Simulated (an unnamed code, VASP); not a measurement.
# W (W wire along [100], 9 atoms a period): VASP beside the unnamed code

Wanted: the spread between two codes on one cell, functional and k mesh. Of the first pair: The structure shown is the start of the unnamed-code relaxation below; VASP solves that cell, so the two are compared at the walk's first step.

Main program and level: unnamed code; plane waves, with VASP 6.6.1 beside it; PBE.

**1. Set-up**

The cell holds 9 atoms: 9 W. Its edges and angles: a = 13.140 Å, b = 13.140 Å, c = 3.170 Å, α = 90.0°, β = 90.0°, γ = 90.0°. Vacuum lies along a and b. The structure's axis is c.

**2. The unnamed code: relaxation, PBE**

The unnamed code runs on its PAW soft_1 files.

The two programs are compared at the cell with which this relaxation starts, whose forces are those of its first step.

input.yaml

```yaml
crystal:
  lattice:
    - [13.14, 0.0, 0.0]
    - [0.0, 13.14, 0.0]
    - [0.0, 0.0, 3.17]
  atoms:
    - { symbol: W, position: [0.258751903, 0.5, 0.0] }
    - { symbol: W, position: [0.5, 0.258751903, 0.0] }
    - { symbol: W, position: [0.5, 0.5, 0.0] }
    - { symbol: W, position: [0.5, 0.741248097, 0.0] }
    - { symbol: W, position: [0.741248097, 0.5, 0.0] }
    - { symbol: W, position: [0.379375951, 0.379375951, 0.5] }
    - { symbol: W, position: [0.379375951, 0.620624049, 0.5] }
    - { symbol: W, position: [0.620624049, 0.379375951, 0.5] }
    - { symbol: W, position: [0.620624049, 0.620624049, 0.5] }
kpoints:
  mp_grid: { grid: [1, 1, 26] }
scf:
  occupations: { method: fermi_dirac, width: 0.05 }
hamiltonian:
  xc: pbe
  pseudopotentials: { kind: paw, paw: { folder: soft_1 } }
relax:
  cell: { fix: [a, b, alpha, beta, gamma] }
  max_steps: 45
  f_tol: 0.03
```

Started as:

```bash
$ dft run input.yaml --threads 4 --pin off --max-ram 16384MiB --backend cpu --events-out ev --progress --plain --runs-dir out
```

Numbers of over 12 decimals in the logs are rounded to 6 here.

Log:

```text
Engine: dft, x86_64-unknown-linux-gnu
Pseudopotentials: kind: paw
Pseudopotential: W, paw, valence charge 14, recommended cutoff 420 eV (normal), soft_1/W.paw
Functional definition: PBE
  parameter kappa = 0.804
  parameter beta = 0.066725
  exchange = pbe_x(kappa = kappa, mu = beta*pi^2/3)
  correlation = pbe_c(beta = beta)
Crystal: 9 atoms, lattice volume = 547.331 Å³
Basis set: ecut = 420 eV, 10771 PW (Γ), exchange–correlation on 180×180×48 points (8 copies of the dense FFT grid, shifted against one another)
Bands: 76, of which v1, the nominal top of the filled ones, is band 63 counted from 1 (62 counted from 0)
Symmetry: 16 space group operations
Space group: P4/mmm (ITA 123), of the structure as read, at distance tolerance 8.2e-5 Å
k-points: 14 of 26
Non-local potential: W, projectors of the file, l = 0: 3, l = 1: 2, l = 2: 2, l = 3: 1
PAW form: soft (Blöchl's): semilocal exchange-correlation on the pseudo side does not see the compensation charge
PAW one-centre angular grid: W, 590 points (default); XC on 64 Gauss nodes
Initial density: superposition of atomic densities (neutral atoms: chi_scale 0, normalization atom)
Initial wavefunctions: pseudopotential atomic-orbital guess
Functional: x = pbe(κ = 0.804, μ = 0.219515), c = pbe(β = 0.066725)
SCF iter   1: F=—  HF=-93463.049201 eV  |F-HF|=—  |Δ(HF+E_count)|=         —  Δρ=4.15e-2  dr2=4.83e1  ethr=3.10e-3  ⟨swp⟩=9.2  Hψ=4978  notcnv=0
preconditioner: auto → LDOS  [metal: Δε(μ)=0.033 eV  Ē_g=4.279 eV  σ=0.050 eV  W_gap=0.16  n_scr=78 (ndim 8)  ℏωp=11.7 eV  f_vac=0.557  D(μ)=12.96/eV (n_scr^D=70)  β→1.0]
SCF iter   2: F=—  HF=-93459.922723 eV  |F-HF|=—  |Δ(HF+E_count)|=    3.13e0  Δρ=4.28e-2  dr2=5.86e1  ethr=3.10e-3  ⟨swp⟩=4.9  Hψ=3020  notcnv=0  defer=18
SCF iter   3: F=—  HF=-93455.648694 eV  |F-HF|=—  |Δ(HF+E_count)|=    4.27e0  Δρ=8.63e-3  dr2=2.15e0  ethr=3.10e-3  ⟨swp⟩=4.5  Hψ=2614  notcnv=0  defer=10
SCF iter   4: F=—  HF=-93455.487588 eV  |F-HF|=—  |Δ(HF+E_count)|=   1.61e-1  Δρ=3.05e-3  dr2=2.29e-1  ethr=1.71e-3  ⟨swp⟩=2.1  Hψ=1439  notcnv=0  defer=17
SCF iter   5: F=—  HF=-93455.462416 eV  |F-HF|=—  |Δ(HF+E_count)|=   2.52e-2  Δρ=1.18e-3  dr2=2.64e-2  ethr=1.82e-4  ⟨swp⟩=3.3  Hψ=1839  notcnv=0  defer=17
SCF iter   6: F=—  HF=-93455.463151 eV  |F-HF|=—  |Δ(HF+E_count)|=   7.35e-4  Δρ=6.30e-4  dr2=4.60e-3  ethr=2.09e-5  ⟨swp⟩=2.3  Hψ=1522  notcnv=0  defer=17
SCF iter   7: F=—  HF=-93455.463053 eV  |F-HF|=—  |Δ(HF+E_count)|=   9.88e-5  Δρ=1.95e-4  dr2=1.85e-4  ethr=3.65e-6  ⟨swp⟩=2.4  Hψ=1437  notcnv=0  defer=17
SCF iter   8: F=—  HF=-93455.463238 eV  |F-HF|=—  |Δ(HF+E_count)|=   1.85e-4  Δρ=8.02e-5  dr2=3.46e-5  ethr=1.47e-7  ⟨swp⟩=3.1  Hψ=1753  notcnv=0  defer=17
SCF iter   9: F=—  HF=-93455.463313 eV  |F-HF|=—  |Δ(HF+E_count)|=   7.48e-5  Δρ=2.63e-5  dr2=2.43e-6  ethr=2.74e-8  ⟨swp⟩=2.2  Hψ=1462  notcnv=0  defer=17
SCF iter  10: F=—  HF=-93455.463321 eV  |F-HF|=—  |Δ(HF+E_count)|=   7.74e-6  Δρ=7.15e-6  dr2=1.49e-7  ethr=1.93e-9  ⟨swp⟩=3.1  Hψ=1601  notcnv=0  defer=17
SCF iter  11: F=-93455.463321 eV  HF=-93455.463321 eV  |F-HF|=4.86e-8  |Δ(HF+E_count)|=   5.78e-7  Δρ=2.14e-6  dr2=1.99e-8  ethr=7.94e-11  ⟨swp⟩=5.5  Hψ=3794  notcnv=0
SCF 1 converged in 11 iterations: F = -93455.463321 eV  dr2 = 1.99e-8
  greatest PAW one-centre occupation: 0.999 electrons in one spin orbital (limit 2), on the W atom at site 2 (counted from 0), in its partial waves of l = 0
relax step   1: F+E_penalty+E_count = -93455.46332117 eV  Δ(F+E_penalty+E_count) = +0.000e0 eV  max|allowed force component| = 2.787e0 eV/Å  Δτ_max = 0.0000 Å  P = -6.372 GPa  Ω = 547.331 Å³  fix = [a, b, alpha, beta, gamma]  reactions: a -5.457, b -5.457 GPa  (11 SCF iters, dr2 threshold 1.00e-7 eV, accepted)
[...]
relax step   3: F+E_penalty+E_count = -93457.13113207 eV  Δ(F+E_penalty+E_count) = +2.376e-2 eV  max|allowed force component| = 2.998e-1 eV/Å  Δτ_max = 0.0670 Å  P = -0.054 GPa  Ω = 519.719 Å³  energy of the carried Pulay correction = +3.668e-3 eV  fix = [a, b, alpha, beta, gamma]  (8 SCF iters, dr2 threshold 9.00e-7 eV, rejected (line search))
[...]
relax step   4: F+E_penalty+E_count = -93457.18755257 eV  Δ(F+E_penalty+E_count) = -3.266e-2 eV  max|allowed force component| = 2.884e-2 eV/Å  Δτ_max = 0.0311 Å  P = +0.045 GPa  Ω = 526.805 Å³  energy of the carried Pulay correction = +2.709e-3 eV  fix = [a, b, alpha, beta, gamma]  reactions: a +0.064, b +0.064 GPa  (10 SCF iters, accepted)
[...]
relax step   5: F+E_penalty+E_count = -93457.18494256 eV  Δ(F+E_penalty+E_count) = +2.610e-3 eV  max|allowed force component| = 2.923e-2 eV/Å  Δτ_max = 0.0000 Å  P = +0.044 GPa  Ω = 526.805 Å³  fix = [a, b, alpha, beta, gamma]  reactions: a +0.066, b +0.066 GPa  stress off target by 2.36e-3 GPa on what of the cell is left free  SCF on the basis re-selected at this cell (its energy is not comparable with the rows above)  (5 SCF iters)
basis re-selected at this cell: Δ(F+E_penalty+E_count) = +2.610e-3 eV, ΔP = -0.000 GPa vs the last step (what re-selecting the basis moved, of the pressure what is left beyond the Pulay correction that the steps carried, after the strain that the cell walked since its last selection, with what the two solves' SCF thresholds leave and, on support functions, any second-order correction that the steps lacked; it is no m [...]
SCF converged after 5 iterations
Free energy (F): -93457.184943 eV
Harris-Foulkes:  -93457.184943 eV  (|F-HF|=8.73e-11)
Internal energy: -93457.109661 eV  (E = F + TS)
E sigma→0 (E₀):  -93457.147302 eV
Entropy (-TS):   -0.075281 eV (-8.365 meV/atom)
Fermi energy:    3.030435 eV
--- Per-component energies (eV) ---
  E_band       = -3158.687705
  E_kinetic    = 3790.650315
  E_local      = -57589.965483  (includes V_loc(G=0)·N_el)
  E_nonlocal   = -220.031395
  E_hartree    = 27194.751563
  E_xc         = -2395.533029
  E_vxc        = -2063.222604  (∫ρ·V_xc dr)
  E_paw        = -77202.559901  (= ΣΔE_a)
  E_vpaw       = -1465.622235  (= ΣTr[D̂ρ^β])
  E_aug_tail   = 0.001363  (compensation charges beyond the density's cutoff)
  E_ewald      = 12965.576904
  E_smearing   = -0.075281  (= −TS)
  E_closure    = 0.000000  (closes the sum)
  Σ components = -93457.184943   (vs F -93457.184943, Δ=0.00e0)
--- Forces (eV/Å), atoms counted from 1 ---
  atom   1  W     -0.02923058     0.00000000     0.00000000
  atom   2  W      0.00000000    -0.02923058     0.00000000
  atom   3  W      0.00000000     0.00000000     0.00000000
  atom   4  W      0.00000000     0.02923058     0.00000000
  atom   5  W      0.02923058     0.00000000     0.00000000
  atom   6  W      0.02542680     0.02542680     0.00000000
  atom   7  W      0.02542680    -0.02542680     0.00000000
  atom   8  W     -0.02542680     0.02542680     0.00000000
  atom   9  W     -0.02542680    -0.02542680     0.00000000
  max |Σ_I F_I| component: 2.08e-17 eV/Å
--- Stress (GPa, compression-positive) ---
        0.065554       0.000000       0.000000
        0.000000       0.065554       0.000000
        0.000000       0.000000       0.002362
  P = ⅓ Tr σ = 0.0445 GPa (0.445 kbar)
--- Relaxed structure (4 steps of the walk, 3 accepted, 1 SCFs on fresh bases) ---
  F+E_penalty+E_count = -93457.18494256 eV   max|allowed force component| = 2.923e-2 eV/Å   (the final SCF, on the basis selected at the relaxed cell)
  cell:  # Å, volume = 526.8053 Å³
    - [13.14, 0.0, 0.0]
    - [0.0, 13.14, 0.0]
    - [0.0, 0.0, 3.051121]
  atoms:
    - { symbol: W, position: [0.273519, 0.5, 0.0] }
    - { symbol: W, position: [0.5, 0.273519, 0.0] }
    - { symbol: W, position: [0.5, 0.5, 0.0] }
    - { symbol: W, position: [0.5, 0.726481, 0.0] }
    - { symbol: W, position: [0.726481, 0.5, 0.0] }
    - { symbol: W, position: [0.378830, 0.378830, 0.5] }
    - { symbol: W, position: [0.378830, 0.621170, 0.5] }
    - { symbol: W, position: [0.621170, 0.378830, 0.5] }
    - { symbol: W, position: [0.621170, 0.621170, 0.5] }
```

Elapsed: 44 s, on 4 threads of AMD EPYC 7R13 (Zen 3), shared host; peak memory 1.5 GiB.

The column dr2 measures how far the density is from self-consistency, as an energy; F and HF (Harris–Foulkes) agree once it is small.

**3. VASP: single point, PBE, start cell, pair 1**

The same cell, functional, mesh and smearing now go to VASP, with its own data sets.

Lines of VASP's logs that name or quote its potential files are left out.

INCAR

```
SYSTEM = W
PREC = Accurate
ENCUT = 520
EDIFF = 1E-06
NELM = 120
ISMEAR = -1
SIGMA = 0.05
LREAL = .FALSE.
ALGO = Normal
GGA = PE
NBANDS = 36
LASPH = .TRUE.
LORBIT = 11
LWAVE = .FALSE.
LCHARG = .FALSE.
ISIF = 2
GGA_COMPAT = .FALSE.
KPAR = 2
```

POSCAR

```
W
1.0
   13.1400000000      0.0000000000      0.0000000000
    0.0000000000     13.1400000000      0.0000000000
    0.0000000000      0.0000000000      3.1700000000
W
9
Direct
    0.2587519026      0.5000000000      0.0000000000
    0.5000000000      0.2587519026      0.0000000000
    0.5000000000      0.5000000000      0.0000000000
    0.5000000000      0.7412480974      0.0000000000
    0.7412480974      0.5000000000      0.0000000000
    0.3793759513      0.3793759513      0.5000000000
    0.3793759513      0.6206240487      0.5000000000
    0.6206240487      0.3793759513      0.5000000000
    0.6206240487      0.6206240487      0.5000000000
```

KPOINTS

```
Automatic mesh
0
Gamma
1 1 26
0 0 0
```

Potentials, in the order of the species: W (PBE family, release 64).

Started as:

```bash
$ mpirun -np 2 vasp_std
```

Log:

```text
[banner, memory and clock lines left out]
running    2 mpi-ranks, on    1 nodes
 distrk:  each k-point on    1 cores,    2 groups
 distr:  one band on    1 cores,    1 groups

 POSCAR found type information on POSCAR W
 POSCAR found :  1 types and       9 ions
 LDA part: xc-table for (Slater+PW92), standard interpolation
 POSCAR, INCAR and KPOINTS ok, starting setup
 FFT: planning ... GRIDC
 FFT: planning ... GRID_SOFT
 FFT: planning ... GRID
 WAVECAR not read
 entering main loop
       N       E                     dE             d eps       ncg     rms          rms(c)
DAV:   1     0.252557450298E+03    0.25256E+03   -0.17979E+04  1008   0.113E+03
DAV:   2    -0.609182313218E+02   -0.31348E+03   -0.29781E+03  1568   0.206E+02
DAV:   3    -0.104797023967E+03   -0.43879E+02   -0.42549E+02  1252   0.775E+01
DAV:   4    -0.108444865635E+03   -0.36478E+01   -0.35711E+01  1680   0.193E+01
DAV:   5    -0.108614423938E+03   -0.16956E+00   -0.16696E+00  1704   0.417E+00    0.452E+01
DAV:   6    -0.103925413742E+03    0.46890E+01   -0.59835E+01  1680   0.212E+01    0.235E+01
DAV:   7    -0.110501200726E+03   -0.65758E+01   -0.14938E+02  1768   0.361E+01    0.205E+01
DAV:   8    -0.990146544549E+02    0.11487E+02   -0.68210E+01  1640   0.228E+01    0.361E+00
DAV:   9    -0.990581289691E+02   -0.43475E-01   -0.32190E+00  1720   0.640E+00    0.217E+00
DAV:  10    -0.990492700400E+02    0.88589E-02   -0.18724E-01  1600   0.166E+00    0.121E+00
DAV:  11    -0.990477465770E+02    0.15235E-02   -0.44256E-02  1616   0.861E-01    0.433E-01
DAV:  12    -0.990468276815E+02    0.91890E-03   -0.20084E-02  1740   0.477E-01    0.236E-01
DAV:  13    -0.990480505157E+02   -0.12228E-02   -0.46790E-03  1768   0.236E-01    0.224E-01
DAV:  14    -0.990486190916E+02   -0.56858E-03   -0.22609E-03  1304   0.161E-01    0.539E-02
DAV:  15    -0.990486841718E+02   -0.65080E-04   -0.35199E-04  1808   0.542E-02    0.435E-02
DAV:  16    -0.990488125543E+02   -0.12838E-03   -0.18369E-04  1600   0.549E-02    0.172E-02
DAV:  17    -0.990488549608E+02   -0.42407E-04   -0.45129E-05  1632   0.220E-02    0.893E-03
DAV:  18    -0.990490144839E+02   -0.15952E-03   -0.36398E-05  1624   0.231E-02    0.773E-03
DAV:  19    -0.990491124267E+02   -0.97943E-04   -0.15201E-05  1616   0.139E-02    0.488E-03
DAV:  20    -0.990491441839E+02   -0.31757E-04   -0.36305E-06  1080   0.667E-03    0.316E-03
DAV:  21    -0.990491550377E+02   -0.10854E-04   -0.17341E-06   920   0.422E-03    0.147E-03
DAV:  22    -0.990491576023E+02   -0.25646E-05   -0.36925E-07   768   0.298E-03    0.103E-03
DAV:  23    -0.990491577343E+02   -0.13200E-06   -0.11350E-07   744   0.133E-03
   1 F= -.99049158E+02 E0= -.98996088E+02  d E =-.106140E+00
```

From OUTCAR (step 3):

```text
ion  position               nearest neighbor table
   1  0.259  0.500  0.000-   6 2.75   7 2.75   6 2.75   7 2.75   3 3.17
   2  0.500  0.259  0.000-   6 2.75   8 2.75   6 2.75   8 2.75   3 3.17
   3  0.500  0.500  0.000-   6 2.75   7 2.75   8 2.75   9 2.75   6 2.75   7 2.75   8 2.75   9 2.75
                             1 3.17   2 3.17   4 3.17   5 3.17
   4  0.500  0.741  0.000-   7 2.75   9 2.75   7 2.75   9 2.75   3 3.17
   5  0.741  0.500  0.000-   8 2.75   9 2.75   8 2.75   9 2.75   3 3.17
   6  0.379  0.379  0.500-   1 2.75   2 2.75   3 2.75   1 2.75   2 2.75   3 2.75   8 3.17   7 3.17

  LATTYP: Found a simple tetragonal cell.
 ALAT       =    13.1400000000
 C/A-ratio  =     0.2412480974

 Subroutine GETGRP returns: Found 16 space group operations
 (whereof 16 operations were pure point group operations)

The static configuration has the point symmetry D_4h.

 Found     14 irreducible k-points:

   k-points           NKPTS =     14   k-points in BZ     NKDIM =     14   number of bands    NBANDS=     36

   dimension x,y,z NGX =    98 NGY =   98 NGZ =   24
   dimension x,y,z NGXF=   196 NGYF=  196 NGZF=   48

   ENCUT  =  520.0 eV  38.22 Ry    6.18 a.u.  24.43 24.43  5.89*2*pi/ulx,y,z

   NELECT =      54.0000    total number of electrons

 k-points in reciprocal lattice and weights: Automatic mesh
   0.00000000  0.00000000  0.00000000       0.038
   0.00000000  0.00000000  0.03846154       0.077
   0.00000000  0.00000000  0.07692308       0.077
   0.00000000  0.00000000  0.11538462       0.077
   0.00000000  0.00000000  0.15384615       0.077
   0.00000000  0.00000000  0.19230769       0.077
   0.00000000  0.00000000  0.23076923       0.077
   0.00000000  0.00000000  0.26923077       0.077
   0.00000000  0.00000000  0.30769231       0.077
[...]
0.00000000  0.00000000  0.46153846       0.077
   0.00000000  0.00000000  0.50000000       0.038

 average (electrostatic) potential at core
       1 -46.7561       2 -46.7561       3 -46.9673       4 -46.7561       5 -46.7561
       6 -46.9246       7 -46.9246       8 -46.9246       9 -46.9246

 E-fermi :  -1.0706

 k-point     1 :       0.0000    0.0000    0.0000
  band No.  band energies     occupation
    ...
     24      -1.3741      1.99539
     25      -1.3172      1.98569
     26      -1.3172      1.98569
     27      -1.2531      1.94938
     28      -1.2201      1.90425
     29      -0.9736      0.25123
     30      -0.7316      0.00227
     31      -0.5115      0.00003
     32      -0.3743      0.00000
     33      -0.2362      0.00000
    ...

 k-point     2 :       0.0000    0.0000    0.0385
  band No.  band energies     occupation
    ...
     24      -1.4290      1.99846
     25      -1.3061      1.98216
     26      -1.3061      1.98216
     27      -1.2746      1.96679
     28      -1.1686      1.75324
     29      -0.9266      0.10643
     30      -0.7558      0.00368
     31      -0.5133      0.00003
     32      -0.5097      0.00003
     33      -0.3673      0.00000
    ...

 k-point     3 :       0.0000    0.0000    0.0769
  band No.  band energies     occupation
    ...
     23      -1.4118      1.99783
     24      -1.4118      1.99783
     25      -1.4047      1.99750
     26      -1.2785      1.96921
     27      -1.2785      1.96921
     28      -1.0062      0.43254
     29      -0.8261      0.01493
     30      -0.8013      0.00912
     31      -0.7883      0.00705
     32      -0.5648      0.00008
    ...

  Total      -21.1137941    -21.1137941    -30.7619561      0.0000000      0.0000000      0.0000000
  in kB      -61.8054642    -61.8054642    -90.0480966      0.0000000      0.0000000      0.0000000
  external PRESSURE =     -71.2196750 kB  Pullay stress =       0.0000000 kB

  energy-cutoff  :      520.00
  volume of cell :      547.33
      direct lattice vectors                 reciprocal lattice vectors
    13.140000000  0.000000000  0.000000000     0.076103501  0.000000000  0.000000000
     0.000000000 13.140000000  0.000000000     0.000000000  0.076103501  0.000000000
     0.000000000  0.000000000  3.170000000     0.000000000  0.000000000  0.315457413

 POSITION                                       TOTAL-FORCE (eV/Angst)
 -----------------------------------------------------------------------------------
      3.40000      6.57000      0.00000         3.032012     -0.000000     -0.000000
      6.57000      3.40000      0.00000        -0.000000      3.032012      0.000000
      6.57000      6.57000      0.00000         0.000000     -0.000000      0.000000
      6.57000      9.74000      0.00000         0.000000     -3.032012     -0.000000
      9.74000      6.57000      0.00000        -3.032012     -0.000000      0.000000
      4.98500      4.98500      1.58500         0.325288      0.325288      0.000000
      4.98500      8.15500      1.58500         0.325288     -0.325288     -0.000000
      8.15500      4.98500      1.58500        -0.325288      0.325288      0.000000
      8.15500      8.15500      1.58500        -0.325288     -0.325288      0.000000
 -----------------------------------------------------------------------------------
    total drift:                               -0.000000     -0.000000     -0.000000

  FREE ENERGIE OF THE ION-ELECTRON SYSTEM (eV)
  ---------------------------------------------------
  free  energy   TOTEN  =       -99.0491577343 eV

  energy  without entropy=      -98.9430175351  energy(sigma->0) =      -98.99608763

 total charge
# of ion       s       p       d       tot
------------------------------------------
    1        0.680   0.332   3.944   4.956
    2        0.680   0.332   3.944   4.956
    3        0.664   0.675   4.147   5.486
    4        0.680   0.332   3.944   4.956
    5        0.680   0.332   3.944   4.956
    6        0.659   0.544   3.963   5.167
    7        0.659   0.544   3.963   5.167
    8        0.659   0.544   3.963   5.167
    9        0.659   0.544   3.963   5.167
--------------------------------------------------
tot          6.020   4.179  35.776  45.976

[... 3 further parts left out ...]
```

(Continued in part 2 of 2.)

[Lines on the potential files, build, host, timing and source positions are cut from VASP's logs without a mark.]

[Logs are printed without paths, hosts, clocks, repeated set-up lines and the standing remarks that a program may print on its own settings, such as how far it seeks lower states.]

[Hosts, paths, dates, database ids (printed as entryN), source tags and the programs' standing remarks are cut or masked in the printed files.]

[VASP runs that did not converge can be left out without a line of their own.]
